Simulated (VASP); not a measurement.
OSZICAR of a VASP run on TaC (rock salt):

**OSZICAR**
```
       N       E                     dE             d eps       ncg     rms          rms(c)
DAV:   1     0.886938839950E+02    0.88694E+02   -0.90134E+03  2288   0.148E+03
DAV:   2    -0.219940199641E+02   -0.11069E+03   -0.10626E+03  2627   0.344E+02
DAV:   3    -0.256312701347E+02   -0.36373E+01   -0.35733E+01  2907   0.549E+01
DAV:   4    -0.256838461977E+02   -0.52576E-01   -0.52236E-01  2789   0.616E+00
DAV:   5    -0.256846331380E+02   -0.78694E-03   -0.77707E-03  2847   0.612E-01    0.244E+01
DAV:   6    -0.222844475516E+02    0.34002E+01   -0.16509E+01  2497   0.320E+01    0.932E+00
DAV:   7    -0.222246168577E+02    0.59831E-01   -0.35253E-01  2547   0.531E+00    0.575E+00
DAV:   8    -0.222002228739E+02    0.24394E-01   -0.73821E-02  2479   0.264E+00    0.418E-01
DAV:   9    -0.221989092423E+02    0.13136E-02   -0.11971E-02  2608   0.718E-01    0.213E-01
DAV:  10    -0.221986333674E+02    0.27587E-03   -0.19551E-03  2568   0.401E-01    0.317E-02
DAV:  11    -0.221986186941E+02    0.14673E-04   -0.68855E-05  2702   0.912E-02    0.185E-02
DAV:  12    -0.221986163242E+02    0.23700E-05   -0.90254E-06  2754   0.311E-02    0.906E-03
DAV:  13    -0.221986159778E+02    0.34638E-06   -0.38746E-07  2498   0.779E-03    0.784E-04
DAV:  14    -0.221986159730E+02    0.47612E-08   -0.15995E-08  1258   0.123E-03
   1 F= -.20796935E+02 E0= -.20796747E+02  d E =-.207969E+02
       N       E                     dE             d eps       ncg     rms          rms(c)
DAV:   1    -0.225600583839E+02   -0.36144E+00   -0.21562E+01  2297   0.657E+01    0.996E+00
DAV:   2    -0.220722908257E+02    0.48777E+00   -0.70542E-01  2333   0.117E+01    0.374E+00
DAV:   3    -0.219385476755E+02    0.13374E+00   -0.26910E-01  2420   0.650E+00    0.521E-01
DAV:   4    -0.219349841831E+02    0.35635E-02   -0.12806E-02  2677   0.137E+00    0.488E-01
DAV:   5    -0.219354280750E+02   -0.44389E-03   -0.13786E-03  2690   0.402E-01    0.500E-02
DAV:   6    -0.219354334985E+02   -0.54234E-05   -0.36153E-05  2549   0.672E-02    0.241E-02
DAV:   7    -0.219354312460E+02    0.22525E-05   -0.65296E-07  2591   0.957E-03    0.301E-03
DAV:   8    -0.219354314345E+02   -0.18857E-06   -0.59215E-08  1403   0.230E-03    0.266E-04
DAV:   9    -0.219354314507E+02   -0.16129E-07   -0.65404E-09  1216   0.794E-04
   2 F= -.20671959E+02 E0= -.20671892E+02  d E =0.124975E+00
       N       E                     dE             d eps       ncg     rms          rms(c)
DAV:   1    -0.225118332271E+02   -0.57640E+00   -0.12096E+01  2300   0.522E+01    0.710E+00
DAV:   2    -0.222478165659E+02    0.26402E+00   -0.41367E-01  2342   0.834E+00    0.264E+00
DAV:   3    -0.221832780496E+02    0.64539E-01   -0.12788E-01  2456   0.396E+00    0.430E-01
DAV:   4    -0.221799467764E+02    0.33313E-02   -0.10922E-02  2685   0.130E+00    0.299E-01
DAV:   5    -0.221802011540E+02   -0.25438E-03   -0.75256E-04  2674   0.286E-01    0.402E-02
DAV:   6    -0.221801965892E+02    0.45647E-05   -0.37173E-05  2558   0.600E-02    0.222E-02
DAV:   7    -0.221801967616E+02   -0.17238E-06   -0.91367E-07  2650   0.113E-02    0.241E-03
DAV:   8    -0.221801966165E+02    0.14510E-06   -0.69463E-08  1417   0.203E-03    0.446E-04
DAV:   9    -0.221801966691E+02   -0.52531E-07   -0.11422E-08  1207   0.105E-03
   3 F= -.20817773E+02 E0= -.20817608E+02  d E =-.208384E-01
       N       E                     dE             d eps       ncg     rms          rms(c)
DAV:   1    -0.221792473027E+02    0.94931E-03   -0.11228E-03  2300   0.484E-01    0.671E-02
DAV:   2    -0.221792221654E+02    0.25137E-04   -0.38565E-05  2348   0.818E-02    0.247E-02
DAV:   3    -0.221792162965E+02    0.58689E-05   -0.12502E-05  2441   0.401E-02    0.378E-03
DAV:   4    -0.221792163177E+02   -0.21167E-07   -0.95719E-07  2682   0.121E-02
   4 F= -.20817790E+02 E0= -.20817625E+02  d E =-.208551E-01
```

Question: Which electronic solver shows in the log?

Answer: It is blocked Davidson (ALGO = Normal, or the opening steps of other solvers). The INCAR had ALGO = Normal.

Question: Can the final energy be trusted as converged?

Answer: Self-consistency was reached. It stopped with EDIFF = 1E-7, NELM = 100, NSW = 40 and EDIFFG = -0.01 after 4 ionic steps (PBE GGA, plane waves, VASP's PBE PAW potentials (set 64)). Energy and stress use the plane-wave basis of the starting cell.

The compound is TaC in the rock salt structure. This run relaxes it under an external pressure of 10 GPa. Symmetry was kept, so distortions that lower it aren't found. The electron count is odd and the run is not spin-polarised, which forces a metal.
